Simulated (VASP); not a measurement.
# GeHBrO: screened Coulomb integrals of an active space by constrained RPA: how much room the molecule needs

GeHBrO, molecule in box, 4 atoms in the cell. PBE, constrained RPA for the effective Coulomb interaction; PAW potentials O_GW, Ge_d_GW, Br_GW, H_GW (PBE set).

| Room added around the molecule (Å) | Empty bands asked for | Screened Coulomb integral, mean over all pairs of target states (eV) | Bare Coulomb integral, mean over all pairs (eV) | Screened exchange between different states, mean (eV) | Bare exchange between different states, mean (eV) | Time (s) |
|---|---|---|---|---|---|---|
| 5 | 102 | 6.12 | 8.29 | 0.21 | 0.37 | 20 |
| 7 | 218 | 6.43 | 7.96 | 0.24 | 0.43 | 43 |
| 9 | 399 | 6.53 | 7.82 | 0.24 | 0.43 | 144 |
| 11 | 660 | 6.55 | 7.76 | 0.24 | 0.43 | 511 |

## Input of the first row

INCAR.step1:
```
SYSTEM = GeHBrO
  ENCUT = 420
  PREC = Accurate
  ISMEAR = -1
  SIGMA = 0.02
  LASPH = .TRUE.
  EDIFF = 1E-7
  GGA = PE
  ALGO = Normal
  NELM = 150
  LWAVE = .TRUE.
  LCHARG = .FALSE.
```

INCAR.step2, as INCAR.step1 but for:
```
- NELM = 150
+ NELM = 40
+ NELMIN = 12
+ NBANDS = 116
+ LOPTICS = .TRUE.
```

INCAR.step3:
```
SYSTEM = GeHBrO
  ENCUT = 420
  PREC = Accurate
  ISMEAR = -1
  SIGMA = 0.02
  LASPH = .TRUE.
  GGA = PE
  ALGO = CRPA
  NBANDS = 120
  ENCUTGW = 80
  PRECFOCK = Fast
  LOCALIZED_BASIS = BLOCH
  LWAVE = .FALSE.
  LCHARG = .FALSE.
  NCRPA_BANDS = 14 15
  NTARGET_STATES = 14 15
```

KPOINTS:
```
k-points
0
Gamma
  1 1 1
```

POSCAR:
```
GeHBrO
1.0
    7.5700000000      0.0000000000      0.0000000000
    0.0000000000      6.7100000000      0.0000000000
    0.0000000000      0.0000000000      6.7200000000
O Ge Br H
1 1 1 1
Direct
    0.3300330200      0.5849105900      0.4365029700
    0.3578533700      0.4063860000      0.6281250000
    0.6699669800      0.3724068500      0.6138244000
    0.4371400300      0.6275931500      0.3718750000
```

Commands (each step's output is kept before the next begins):
```
cat potpaw_PBE.64/O_GW/POTCAR potpaw_PBE.64/Ge_d_GW/POTCAR potpaw_PBE.64/Br_GW/POTCAR potpaw_PBE.64/H_GW/POTCAR > POTCAR
cp INCAR.step1 INCAR
mpirun -np 8 vasp_std > vasp.out
cp INCAR.step2 INCAR
mpirun -np 8 vasp_std > vasp.out
cp INCAR.step3 INCAR
mpirun -np 8 vasp_std > vasp.out
```

VASP 6.6.1 took 20 s on 8 cores (Intel Xeon Platinum 8488C (Sapphire Rapids)), a shared host.
